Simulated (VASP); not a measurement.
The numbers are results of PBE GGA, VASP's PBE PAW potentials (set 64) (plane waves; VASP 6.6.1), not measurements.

The input files of a VASP run:

### INCAR
```
SYSTEM = TaAs
PREC = Accurate
ENCUT = 300
EDIFF = 1E-6
NELM = 100
ALGO = Normal
LREAL = .FALSE.
LASPH = .TRUE.
ISMEAR = 0
SIGMA = 0.1
GGA = PE
LMAXMIX = 6
LWAVE = .FALSE.
LCHARG = .FALSE.
ISIF = 2
```

**POSCAR**
```
TaAs
1
   -1.6959880000     1.6959880000     5.7799210000
    1.6959880000    -1.6959880000     5.7799210000
    1.6959880000     1.6959880000    -5.7799210000
Ta As
2 2
Direct
  0.4999700000   0.9999700000   0.5000000000
  0.7499700000   0.7499700000   0.0000000000
  0.0826300000   0.5826300000   0.5000000000
  0.3326300000   0.3326300000   0.0000000000
```

### KPOINTS
```
Automatic mesh
0
Gamma
8 8 8
0 0 0
```

POTCAR, in this order: Ta_pv As (PBE.64 set). Program: vasp_std.

Output

OSZICAR:
```
       N       E                     dE             d eps       ncg     rms          rms(c)
DAV:   1     0.179013893835E+03    0.17901E+03   -0.12721E+04  2456   0.103E+03
DAV:   2    -0.289130224170E+02   -0.20793E+03   -0.20077E+03  2896   0.312E+02
DAV:   3    -0.364682798971E+02   -0.75553E+01   -0.73782E+01  2908   0.547E+01
DAV:   4    -0.366067499735E+02   -0.13847E+00   -0.13760E+00  3004   0.660E+00
DAV:   5    -0.366104052522E+02   -0.36553E-02   -0.36526E-02  2908   0.796E-01    0.244E+01
DAV:   6    -0.350569478055E+02    0.15535E+01   -0.53321E+00  2872   0.146E+01    0.110E+01
DAV:   7    -0.349610563898E+02    0.95891E-01   -0.58353E-01  3208   0.505E+00    0.278E+00
DAV:   8    -0.349452099525E+02    0.15846E-01   -0.66124E-02  2992   0.130E+00    0.299E-01
DAV:   9    -0.349450222445E+02    0.18771E-03   -0.52141E-03  3012   0.400E-01    0.111E-01
DAV:  10    -0.349449714342E+02    0.50810E-04   -0.55283E-04  2924   0.190E-01    0.138E-02
DAV:  11    -0.349449718124E+02   -0.37826E-06   -0.37080E-05  3192   0.336E-02    0.115E-02
DAV:  12    -0.349449677068E+02    0.41056E-05   -0.12863E-05  3040   0.251E-02    0.132E-03
DAV:  13    -0.349449676381E+02    0.68724E-07   -0.38576E-07  1808   0.421E-03
   1 F= -.34944968E+02 E0= -.34942611E+02  d E =-.471246E-02
```

**OUTCAR**
```
------------------------ aborting loop because EDIFF is reached ----------------------------------------
  FORCE on cell =-STRESS in cart. coord.  units (eV):
  Direction    XX          YY          ZZ          XY          YZ          ZX
  --------------------------------------------------------------------------------------
  Total        5.1802749      5.1802749      4.3036665      0.0000000      0.0000000      0.0000000
  in kB      124.8061375    124.8061375    103.6863878      0.0000000      0.0000000      0.0000000
  external PRESSURE =     117.7662209 kB  Pullay stress =       0.0000000 kB
  volume of cell :       66.50
      direct lattice vectors                 reciprocal lattice vectors
    -1.695988000  1.695988000  5.779921000     0.000000000  0.294813407  0.086506373
     1.695988000 -1.695988000  5.779921000     0.294813407  0.000000000  0.086506373
     1.695988000  1.695988000 -5.779921000     0.294813407  0.294813407  0.000000000
 POSITION                                       TOTAL-FORCE (eV/Angst)
 -----------------------------------------------------------------------------------
      1.69599      0.00000      5.77957        -0.000000      0.000000      0.052183
      0.00000      0.00000      8.66953         0.000000     -0.000000      0.052183
      1.69599      0.00000      0.95519         0.000000     -0.000000     -0.052183
      0.00000      0.00000      3.84515        -0.000000      0.000000     -0.052183
 -----------------------------------------------------------------------------------
    total drift:                                0.000000      0.000000     -0.000050
  FREE ENERGIE OF THE ION-ELECTRON SYSTEM (eV)
  ---------------------------------------------------
  free  energy   TOTEN  =       -34.9449676381 eV

  energy  without entropy=      -34.9402551829  energy(sigma->0) =      -34.94261141
```
(Selected blocks of OUTCAR.)

At this cut-off the stress carries a Pulay error, which pulls relaxed volumes low.

The structure comes from a computed database's TaAs entry; how it stands against other phases isn't given here. The cell was scaled from that entry and is compressed, which is why the pressure is large and positive; it was not relaxed at this level. The k-mesh is coarse (spacing up to 0.33 per Å, 2π included), so the numbers may not be converged in it.
